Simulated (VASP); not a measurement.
Method: PBEsol GGA with spin-orbit coupling, VASP's PBE PAW potentials (set 64) (plane waves; VASP).

A VASP calculation is set up with these files.

File KPOINTS_OPT:
```
k-points along high-symmetry lines
5
Line-mode
Reciprocal
  0.000000   0.000000   0.000000 ! GAMMA
  0.500000   0.000000   0.000000 ! M

  0.500000   0.000000   0.000000 ! M
  0.333333   0.333333   0.000000 ! K

  0.333333   0.333333   0.000000 ! K
  0.000000   0.000000   0.000000 ! GAMMA

  0.000000   0.000000   0.000000 ! GAMMA
  0.000000   0.000000   0.500000 ! A

  0.000000   0.000000   0.500000 ! A
  0.500000   0.000000   0.500000 ! L

  0.500000   0.000000   0.500000 ! L
  0.333333   0.333333   0.500000 ! H

  0.333333   0.333333   0.500000 ! H
  0.000000   0.000000   0.500000 ! A

  0.500000   0.000000   0.500000 ! L
  0.500000   0.000000   0.000000 ! M

  0.333333   0.333333   0.500000 ! H
  0.333333   0.333333   0.000000 ! K
```

KPOINTS:
```
Automatic mesh
0
Gamma
5 5 4
0 0 0
```

**INCAR**
```
SYSTEM = Te
PREC = Accurate
ENCUT = 400
EDIFF = 1E-6
NELM = 100
ALGO = Normal
LREAL = .FALSE.
LASPH = .TRUE.
ISMEAR = 0
SIGMA = 0.05
GGA = PS
LMAXMIX = 4
LWAVE = .FALSE.
LCHARG = .FALSE.
LSORBIT = .TRUE.
MAGMOM = 0 0 0 0 0 0 0 0 0
GGA_COMPAT = .FALSE.
```

File POSCAR:
```
Te
1.0
  2.1643132652  -3.7487002640   0.0000000000
  2.1643132652   3.7487002640   0.0000000000
  0.0000000000   0.0000000000   5.9665423988
Te
3
Cart
  2.7722840341  -2.6956640800   3.9776969214
  3.1126849926  -0.0000000000   5.9665423988
  2.7722840341   2.6956640800   1.9888454774
```

POTCAR, in this order: Te (PBE.64 set). Program: vasp_ncl.

**Question.** What will the output report for the number of irreducible k-points (NKPTS), number of bands (NBANDS), largest plane-wave count, number of space-group operations, FFT grid (NGX, NGY, NGZ)?

**Answer.** 
```json
{
 "number of irreducible k-points (NKPTS)": "23",
 "number of bands (NBANDS)": "26",
 "largest_plane_wave_count": "3544",
 "number_of_space_group_operations": "6",
 "FFT grid (NGX, NGY, NGZ)": "28 × 28 × 40"
}
```

The compound is Te in the trig structure. It was relaxed first, which changed the volume by -5 %.
